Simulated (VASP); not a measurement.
# CsRb3 (Pm-3m) in VASP: a series of runs

CsRb3 is run at these levels: PBEsol; tasks: single point.

All numbers are computed with VASP 6.6.1; they aren't measurements. Logs are shortened: lines on timing, memory, paths and dates and some standing lists are left out, and cuts for length are marked.

### 1 The cell of the first run

It takes space group Pm-3m (No. 221, cubic). The conventional cell has a = 7.130 Å, b = 7.130 Å, c = 7.130 Å, α = 90.00°, β = 90.00°, γ = 90.00°.

### 2 Single point, PBEsol

INCAR

```
SYSTEM = CsRb3
  PREC = Accurate
  ENCUT = 520
  EDIFF = 1E-6
  ISMEAR = 1
  SIGMA = 0.1
  LREAL = .FALSE.
  LASPH = .TRUE.
  NELM = 80
  ALGO = Normal
  ISIF = 2
  LWAVE = .FALSE.
  LCHARG = .FALSE.
  GGA = PS
  NBANDS = 26
```

KPOINTS

```
Automatic mesh
0
G
  6 6 6
  0 0 0
```

POSCAR

```
CsRb3
1.0
    7.1304249170      0.0000000000      0.0000000000
    0.0000000000      7.1304249170      0.0000000000
    0.0000000000      0.0000000000      7.1304249170
Cs Rb
1 3
Direct
    0.0000000000      0.0000000000      0.0000000000
    0.0000000000      0.5000000000      0.5000000000
    0.5000000000      0.0000000000      0.5000000000
    0.5000000000      0.5000000000      0.0000000000
```

Potentials or basis: VASP PAW PBE potentials, release 64 (Cs_sv, Rb_sv).

On the command line:

```sh
$ cat potpaw_PBE.64/Cs_sv/POTCAR potpaw_PBE.64/Rb_sv/POTCAR > POTCAR
$ mpirun -np 1 vasp_std > vasp.out
```

OUTCAR:

```text
SYSTEM = CsRb3
   PREC = Accurate
   ENCUT = 520
   EDIFF = 1E-6
   ISMEAR = 1
   LREAL = .FALSE.
   LASPH = .TRUE.
   NELM = 80
   ISIF = 2
   GGA = PS

 ion  position               nearest neighbor table
   1  0.000  0.000  0.000-
   2  0.000  0.500  0.500-   3 5.04   4 5.04   4 5.04   3 5.04   3 5.04   4 5.04   4 5.04   3 5.04

   3  0.500  0.000  0.500-   2 5.04   4 5.04   4 5.04   2 5.04   4 5.04   4 5.04   2 5.04   2 5.04

   4  0.500  0.500  0.000-   2 5.04   3 5.04   2 5.04   3 5.04   3 5.04   3 5.04   2 5.04   2 5.04

  LATTYP: Found a simple cubic cell.
 ALAT       =     7.1304249170

  Lattice vectors:

 A1 = (   7.1304249170,   0.0000000000,   0.0000000000)
 A2 = (   0.0000000000,   7.1304249170,   0.0000000000)
 A3 = (   0.0000000000,   0.0000000000,   7.1304249170)

Analysis of symmetry for initial positions (statically):
=====================================================================
 Subroutine PRICEL returns:
 Original cell was already a primitive cell.

 Routine SETGRP: Setting up the symmetry group for a
 simple cubic supercell.

 Subroutine GETGRP returns: Found 48 space group operations
 (whereof 48 operations were pure point group operations)
 out of a pool of 48 trial point group operations.

The static configuration has the point symmetry O_h .

Analysis of symmetry for dynamics (positions and initial velocities):
=====================================================================
 Subroutine PRICEL returns:
 Original cell was already a primitive cell.

 Routine SETGRP: Setting up the symmetry group for a
 simple cubic supercell.

 Subroutine GETGRP returns: Found 48 space group operations
 (whereof 48 operations were pure point group operations)
 out of a pool of 48 trial point group operations.

The dynamic configuration has the point symmetry O_h .

 Subroutine INISYM returns: Found 48 space group operations
 (whereof 48 operations are pure point group operations),
 and found     1 'primitive' translations

----------------------------------------------------------------------------------------

                                     Primitive cell

  volume of cell :     362.5319

  direct lattice vectors                    reciprocal lattice vectors
     7.130424917  0.000000000  0.000000000     0.140244096  0.000000000  0.000000000
     0.000000000  7.130424917  0.000000000     0.000000000  0.140244096  0.000000000
     0.000000000  0.000000000  7.130424917     0.000000000  0.000000000  0.140244096

  length of vectors
     7.130424917  7.130424917  7.130424917     0.140244096  0.140244096  0.140244096

  position of ions in fractional coordinates (direct lattice)
     0.000000000  0.000000000  0.000000000
     0.000000000  0.500000000  0.500000000
     0.500000000  0.000000000  0.500000000
     0.500000000  0.500000000  0.000000000

  ion indices of the primitive-cell ions
   primitive index   ion index
                 1           1
                 2           2
                 3           3
                 4           4

----------------------------------------------------------------------------------------

 KPOINTS: Automatic mesh

Automatic generation of k-mesh.
 Grid dimensions read from file:
 generate k-points for:    6    6    6

 Generating k-lattice:

  Cartesian coordinates                     Fractional coordinates (reciprocal lattice)
     0.023374016  0.000000000  0.000000000     0.166666667  0.000000000  0.000000000
     0.000000000  0.023374016  0.000000000     0.000000000  0.166666667  0.000000000
     0.000000000  0.000000000  0.023374016     0.000000000  0.000000000  0.166666667

  Length of vectors
     0.023374016  0.023374016  0.023374016

  Shift w.r.t. Gamma in fractional coordinates (k-lattice)
     0.000000000  0.000000000  0.000000000

 Subroutine IBZKPT returns following result:
 ===========================================

 Found     20 irreducible k-points:

 Following reciprocal coordinates:
            Coordinates               Weight
  0.000000  0.000000  0.000000      1.000000
  0.166667  0.000000  0.000000      6.000000
  0.333333  0.000000  0.000000      6.000000
  0.500000  0.000000  0.000000      3.000000
  0.166667  0.166667  0.000000     12.000000
  0.333333  0.166667  0.000000     24.000000
[... 12 lines left out ...]
  0.500000  0.500000  0.333333      6.000000
  0.500000  0.500000  0.500000      1.000000
   k-points           NKPTS =     20   k-points in BZ     NKDIM =     20   number of bands    NBANDS=     26
   number of dos      NEDOS =    301   number of ions     NIONS =      4
   total plane-waves  NPLWV = 157464
   dimension x,y,z NGX =    54 NGY =   54 NGZ =   54
   dimension x,y,z NGXF=   108 NGYF=  108 NGZF=  108
   ions per type =               1   3
   NGX,Y,Z   is equivalent  to a cutoff of  12.59, 12.59, 12.59 a.u.
   NGXF,Y,Z  is equivalent  to a cutoff of  25.18, 25.18, 25.18 a.u.
 SYSTEM =  CsRb3
   PREC   = accura    normal or accurate (medium, high low for compatibility)
   ISTART =      0    job   : 0-new  1-cont  2-samecut
   ICHARG =      2    charge: 1-file 2-atom 10-const
   ISPIN  =      1    spin polarized calculation?
   LNONCOLLINEAR =      F non collinear calculations
   LSORBIT =      F    spin-orbit coupling
   LASPH  =      T    aspherical Exc in radial PAW
   ENCUT  =  520.0 eV  38.22 Ry    6.18 a.u.  13.26 13.26 13.26*2*pi/ulx,y,z
   NELM   =     80;   NELMIN=  2; NELMDL= -5     # of ELM steps
   EDIFF  = 0.1E-05   stopping-criterion for ELM
   LREAL  =      F    real-space projection
   EDIFFG = 0.1E-04   stopping-criterion for IOM
   NSW    =      0    number of steps for IOM
   IBRION =     -1    ionic relax: 0-MD 1-quasi-New 2-CG
   NFREE  =      0    steps in history (QN), initial steepest desc. (CG)
   ISIF   =      2    stress and relaxation
   ISYM   =      2    0-nonsym 1-usesym 2-fastsym
   POTIM  = 0.5000    time-step for ionic-motion
   TEBEG  =    0.0;   TEEND  =   0.0 temperature during run
   PSTRESS=    0.0 pullay stress
   NELECT =      36.0000    total number of electrons
   NUPDOWN=      -1.0000    fix difference up-down
   EMIN   =  10.00;   EMAX   =-10.00  energy-range for DOS
   EFERMI =   0.00;   METHOD = LEGACY
   ISMEAR =     1;   SIGMA  =   0.10  broadening in eV -4-tet -1-fermi 0-gaus
   EFERMI_NEDOS =   21; number of points for ismear=-14 and -15
   IALGO  =     38    algorithm
   IMIX   =      4    mixing-type and parameters
     AMIX     =   0.40;   BMIX     =  1.00
     AMIX_MAG =   1.60;   BMIX_MAG =  1.00
  volume/ion in A,a.u.               =      90.63       611.62
  Fermi-wavevector in a.u.,A,eV,Ry     =   0.758101  1.432603  7.819496  0.574717
  Thomas-Fermi vector in A             =   1.856596
   LORBIT       =      0    0 simple, 1 ext, 2 COOP (PROOUT), +10 PAW based schemes
   GGA     = PS    functional components
   LHFCALC =     F    Hartree Fock is set to
   AEXX    =    0.0000 exact exchange contribution
   IVDW    =     0    specifies the selected vdW correction
   LEPSILON=     F    determine dielectric tensor
   LRPA    =     F    only Hartree local field effects (RPA)
 non-spin polarized calculation
 Methfessel and Paxton  Order N= 1 SIGMA  =   0.10
  energy-cutoff  :      520.00
  volume of cell :      362.53
 maximum number of plane-waves:      9808
 NGX is ok and might be reduce to    54
   NGX = 27   NGY = 27   NGZ = 27

 number of electron      35.9999998 magnetization

 Free energy of the ion-electron system (eV)
  ---------------------------------------------------
  ext. energy  EPLUGINS =         0.00000000
  ---------------------------------------------------
  free energy    TOTEN  =        -4.01658632 eV

  energy without entropy =       -4.01228410  energy(sigma->0) =       -4.01515225

 E-fermi :   0.1848     XC(G=0):  -5.6830

 val. band max:        0.1802050465   @ k =   0.3333   0.3333   0.1667
 cond. band min:       0.1986167119   @ k =   0.5000   0.5000   0.5000
 fundamental gap:      0.0184116654
 Fermi energy:         0.1847828878

 k-point     1 :       0.0000    0.0000    0.0000
  band No.  band energies     occupation
      1     -28.6043      2.00000
      2     -28.6004      2.00000
      3     -28.6004      2.00000
      4     -23.5223      2.00000
      5     -12.7312      2.00000
      6     -12.7312      2.00000
[... 18 lines left out ...]
     25       1.7533     -0.00000
     26       1.7533     -0.00000

 k-point     2 :       0.1667    0.0000    0.0000
  band No.  band energies     occupation
      1     -28.6041      2.00000
      2     -28.6006      2.00000
      3     -28.6004      2.00000
      4     -23.5223      2.00000
      5     -12.7286      2.00000
      6     -12.7286      2.00000
[... 18 lines left out ...]
     25       1.8310     -0.00000
     26       1.9765     -0.00000

 k-point     3 :       0.3333    0.0000    0.0000
  band No.  band energies     occupation
      1     -28.6035      2.00000
      2     -28.6012      2.00000
      3     -28.6004      2.00000
      4     -23.5223      2.00000
      5     -12.7224      2.00000
      6     -12.7224      2.00000
[... 18 lines left out ...]
     25       2.0077     -0.00000
     26       2.4403      0.00000

 k-point     4 :       0.5000    0.0000    0.0000
  band No.  band energies     occupation
      1     -28.6030      2.00000
      2     -28.6017      2.00000
      3     -28.6004      2.00000
      4     -23.5223      2.00000
      5     -12.7181      2.00000
      6     -12.7181      2.00000
[... 18 lines left out ...]
     25       2.1873      0.00000
     26       2.6280      0.00000

 k-point     5 :       0.1667    0.1667    0.0000
  band No.  band energies     occupation
      1     -28.6038      2.00000
      2     -28.6007      2.00000
      3     -28.6005      2.00000
      4     -23.5223      2.00000
      5     -12.7295      2.00000
      6     -12.7260      2.00000
[... 18 lines left out ...]
     25       1.9344     -0.00000
     26       2.0609     -0.00000

 k-point     6 :       0.3333    0.1667    0.0000
  band No.  band energies     occupation
      1     -28.6033      2.00000
      2     -28.6012      2.00000
      3     -28.6006      2.00000
      4     -23.5223      2.00000
      5     -12.7253      2.00000
      6     -12.7197      2.00000
[... 311 lines left out ...]
 k-point    17 :       0.3333    0.3333    0.3333
  band No.  band energies     occupation
      1     -28.6023      2.00000
      2     -28.6014      2.00000
      3     -28.6014      2.00000
      4     -23.5223      2.00000
      5     -12.7357      2.00000
      6     -12.7233      2.00000
[... 18 lines left out ...]
     25       2.6744      0.00000
     26       2.6748      0.00000

 k-point    18 :       0.5000    0.3333    0.3333
  band No.  band energies     occupation
      1     -28.6020      2.00000
      2     -28.6017      2.00000
      3     -28.6013      2.00000
      4     -23.5222      2.00000
      5     -12.7361      2.00000
      6     -12.7274      2.00000
[... 18 lines left out ...]
     25       2.7424      0.00000
     26       2.8578      0.00000

 k-point    19 :       0.5000    0.5000    0.3333
  band No.  band energies     occupation
      1     -28.6017      2.00000
      2     -28.6017      2.00000
      3     -28.6017      2.00000
      4     -23.5222      2.00000
      5     -12.7391      2.00000
      6     -12.7309      2.00000
[... 18 lines left out ...]
     25       2.8788      0.00000
     26       3.0291      0.00000

 k-point    20 :       0.5000    0.5000    0.5000
  band No.  band energies     occupation
      1     -28.6017      2.00000
      2     -28.6017      2.00000
      3     -28.6017      2.00000
      4     -23.5222      2.00000
      5     -12.7440      2.00000
      6     -12.7312      2.00000
[... 18 lines left out ...]
     25       2.9760      0.00000
     26       2.9760      0.00000

------------------------ aborting loop because EDIFF is reached ----------------------------------------

  FORCE on cell =-STRESS in cart. coord.  units (eV):
  Direction    XX          YY          ZZ          XY          YZ          ZX
  --------------------------------------------------------------------------------------
  -------------------------------------------------------------------------------------
  Total        0.0872207      0.0872207      0.0872207      0.0000000      0.0000000      0.0000000
  in kB        0.3854640      0.3854640      0.3854640      0.0000000      0.0000000      0.0000000
  external PRESSURE =       0.3854640 kB  Pullay stress =       0.0000000 kB

 VOLUME and BASIS-vectors are now :
 -----------------------------------------------------------------------------
  energy-cutoff  :      520.00
  volume of cell :      362.53
      direct lattice vectors                 reciprocal lattice vectors
     7.130424917  0.000000000  0.000000000     0.140244096  0.000000000  0.000000000
     0.000000000  7.130424917  0.000000000     0.000000000  0.140244096  0.000000000
     0.000000000  0.000000000  7.130424917     0.000000000  0.000000000  0.140244096

 POSITION                                       TOTAL-FORCE (eV/Angst)
 -----------------------------------------------------------------------------------
      0.00000      0.00000      0.00000         0.000000      0.000000      0.000000
      0.00000      3.56521      3.56521         0.000000      0.000000      0.000000
      3.56521      0.00000      3.56521         0.000000      0.000000      0.000000
      3.56521      3.56521      0.00000         0.000000      0.000000      0.000000
 -----------------------------------------------------------------------------------
    total drift:                                0.000000      0.000000      0.000000

  FREE ENERGIE OF THE ION-ELECTRON SYSTEM (eV)
  ---------------------------------------------------
  free  energy   TOTEN  =        -4.0165863197 eV

  energy  without entropy=       -4.0122841050  energy(sigma->0) =       -4.01515225
```

Wall time 95 s (1 thread of Oxide Virtual Turin-like, shared host); peak memory 0.45 GiB.

What came out:

- Free energy: -4.0166 eV
- Pressure: 0.0 GPa
- Band gap on the k mesh: zero (bands 18 and 19 overlap by 0.60 eV)

Caveat: the PAW data sets were made with another functional, which shifts forces and pressure a little; spin-orbit coupling is left out, which moves the levels of the heavy elements.

### 3 Single point, PBEsol

This run uses another cell than the first one, of 91.55 Å³/atom.

INCAR

```
SYSTEM = CsRb3
ALGO = Normal
EDIFF = 1E-7
ENCUT = 520
GGA = PS
ISIF = 2
ISMEAR = 1
LASPH = .TRUE.
LCHARG = .FALSE.
LREAL = .FALSE.
LWAVE = .FALSE.
NBANDS = 26
NELM = 80
PREC = Accurate
SIGMA = 0.1
```

KPOINTS

```
k-points
0
G
  6 6 6
  0 0 0
```

POSCAR

```
CsRb3
1.0
    7.1543526967      0.0000000000      0.0000000000
    0.0000000000      7.1543526967      0.0000000000
    0.0000000000      0.0000000000      7.1543526967
Cs Rb
1 3
Direct
    0.0000000000      0.0000000000      0.0000000000
    0.0000000000      0.5000000000      0.5000000000
    0.5000000000      0.0000000000      0.5000000000
    0.5000000000      0.5000000000      0.0000000000
```

Potentials or basis: VASP PAW PBE potentials, release 64 (Cs_sv, Rb_sv).

On the command line:

```sh
$ cat potpaw_PBE.64/Cs_sv/POTCAR potpaw_PBE.64/Rb_sv/POTCAR > POTCAR
$ mpirun -np 1 vasp_std > vasp.out
```

It took 2 min on 1 thread of Oxide Virtual Turin-like, shared host; peak memory 0.45 GiB.

The run converged. Its results:

| Item | Value |
| --- | --- |
| Free energy | -4.0172 eV |
| Pressure | 0.0 GPa |
| Band gap on the k mesh | zero (bands 18 and 19 overlap by 0.61 eV) |

Levels at points of the mesh, in eV from the Fermi level:
| k point | band 15 | band 16 | band 17 | band 18 | band 19 | band 20 | band 21 | band 22 |
| --- | --- | --- | --- | --- | --- | --- | --- | --- |
| (0.00, 0.00, 0.00) | -10.50 | -10.50 | -1.92 | 0.41 | 0.41 | 0.77 | 1.53 | 1.53 |
| (0.50, 0.00, 0.00) | -10.51 | -10.51 | -1.02 | -1.01 | 0.89 | 1.26 | 1.34 | 1.34 |
| (0.50, 0.50, 0.00) | -10.51 | -10.51 | -0.34 | -0.20 | -0.20 | -0.15 | 1.57 | 1.57 |
| (0.50, 0.50, 0.50) | -10.51 | -10.51 | 0.02 | 0.02 | 0.02 | 0.38 | 0.69 | 0.81 |

Caveat: the PAW data sets were made with another functional, which shifts forces and pressure a little; spin-orbit coupling is left out, which moves the levels of the heavy elements.

(Part 1 of 2 ends here.)

The gap in the log of VASP goes by the Fermi energy; the results here count the filled bands.